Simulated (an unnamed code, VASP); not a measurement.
## Hf2Pd2Se2Br2O3: VASP and the unnamed code over several settings

```
Hf Pd Se Br O
1.0
     5.75899    0.00000    0.00000
    -2.87949    4.98743    0.00000
     0.00000    0.00000    8.52547
Hf Pd Se Br O
2 2 2 2 3
Cartesian
  0.0000 3.3250 4.6209
  2.8795 1.6625 4.6209
  0.0000 3.3250 1.0981
  2.8795 1.6625 1.0981
  0.0000 3.3250 7.2954
  2.8795 1.6625 7.2954
  0.0000 0.0000 1.1846
  0.0000 0.0000 5.5743
  2.8795 0.0000 3.6628
  -1.4397 2.4937 3.6628
  1.4397 2.4937 3.6628
```

The cell was built by a generator and needn't be a form met in nature.

Single points on this cell with VASP 6.6.1 and the unnamed code. Each row is one pair of runs. Alike in all rows: spin: off; k mesh: 6 × 6 × 3; smearing: fermi-dirac, width 0.05 eV; VASP's potentials, cutoff: VASP PAW PBE potentials, release 64 (Hf_pv, Pd, Se, Br, O), 520 eV.

| level | unnamed code's potentials, cutoff | gap on the k mesh at the Fermi level (eV), VASP | gap on the k mesh at the Fermi level (eV), the unnamed code | pressure (GPa), VASP | pressure (GPa), the unnamed code | largest component of the traceless stress (GPa), VASP | largest component of the traceless stress (GPa), the unnamed code |
| --- | --- | --- | --- | --- | --- | --- | --- |
| PBE | PseudoDojo standard (PBE files), 1170 eV | none | none | -0.5 | -0.6 | 0.09 | 0.01 |
| PBE | unnamed-code PAW earlier set, 900 eV | none | none | -0.5 | -0.1 | 0.09 | 0.13 |
| PBE | unnamed-code NC, 1240 eV | none | none | -0.5 | -0.1 | 0.09 | 0.16 |
| PBE | unnamed-code PAW, 420 eV | none | none | -0.5 | -0.1 | 0.09 | 0.14 |
| PBE | JTH PAW, 1380 eV | none | none | -0.5 | -0.3 | 0.09 | 0.07 |
| PBE | SPMS NC, 1034 eV | none | none | -0.5 | -0.6 | 0.09 | 0.09 |

Pressure (GPa): the two programs differ by at most 0.41; largest component of the traceless stress (GPa): the two programs differ by at most 0.081.

A gap of «none» marks a metal or a gap that the smearing closes.

Wall times: PBE single point in the unnamed code (6 runs), 5 to 48 s each on 8 threads. They ran on various AMD EPYC, Arm Neoverse and Intel Xeon processors. Each time covers all that its run computed. The hosts were shared, so the times are rough. The unnamed code was a development build.
